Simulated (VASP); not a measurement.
Data:

```yaml
crystal:
  lattice:
    - [0.00000, 2.95757, 2.95757]
    - [2.95757, 0.00000, 2.95757]
    - [2.95757, 2.95757, 0.00000]
  atoms:
    - { symbol: Pb, position: [0.00000, 0.00000, 0.00000] }
    - { symbol: F, position: [0.25000, 0.25000, 0.25000] }
    - { symbol: F, position: [0.75000, 0.75000, 0.75000] }
```

Level of theory: vdW-DF-cx, VASP's PBE PAW potentials (set 64) (plane waves; VASP). Numerical set-up: 520 eV cut-off, 7×7×7 Γ-centred mesh, tetrahedra with Blöchl corrections, potentials Pb_d F.

Unless said otherwise, spin-orbit coupling is left out, though it shifts the bands of the heavy elements here.

**Question.** Tabulate the total density of states (states/eV per cell) against energy (eV; zero at the valence-band maximum or, without a gap, the Fermi level).

**Answer.** 
```
E (eV) | DOS (states/eV)
    -9.95 |  0.00
    -9.59 |  0.00
    -9.35 |  0.00
    -8.99 |  0.00
    -8.75 |  0.00
    -8.39 |  0.00
    -8.15 |  0.00
    -7.79 |  0.00
    -7.55 |  0.00
    -7.19 |  0.00
    -6.95 |  0.00
    -6.59 |  0.00
    -6.35 | ############ 3.30
    -5.99 | ######## 2.26
    -5.75 | ### 0.93
    -5.39 | # 0.38
    -5.15 | # 0.23
    -4.79 |  0.02
    -4.55 |  0.00
    -4.19 |  0.00
    -3.83 |  0.00
    -3.59 | ######### 2.57
    -3.23 | ############## 3.84
    -2.99 | ################## 5.08
    -2.63 | ########### 2.96
    -2.39 | ############ 3.46
    -2.03 | ###################### 6.17
    -1.79 | ############################## 8.42
    -1.43 | # 0.17
    -1.19 | # 0.24
    -0.83 | ## 0.52
    -0.59 | ### 0.79
    -0.23 | ######### 2.58
     0.01 | ######## 2.25
     0.37 |  0.00
     0.61 |  0.00
     0.97 |  0.00
     1.21 |  0.00
     1.57 |  0.00
     1.81 |  0.00
     2.17 |  0.00
     2.53 |  0.00
     2.77 |  0.00
     3.13 |  0.00
     3.37 |  0.00
     3.73 |  0.00
     3.97 |  0.00
     4.33 |  0.00
     4.57 |  0.12
     4.93 | ### 0.79
     5.17 | ######## 2.36
     5.53 | ####### 2.08
     5.77 | ## 0.57
     6.13 |  0.08
     6.37 | # 0.34
     6.73 | ##### 1.30
     6.97 | ######## 2.32
     7.33 | ########## 2.76
     7.57 | ########### 3.00
     7.93 | # 0.21
```
Within 2 eV below the valence-band maximum the largest weight inside VASP's projection spheres is F p.

The compound is PbF2 in the fluorite structure, the β form. It was relaxed first.
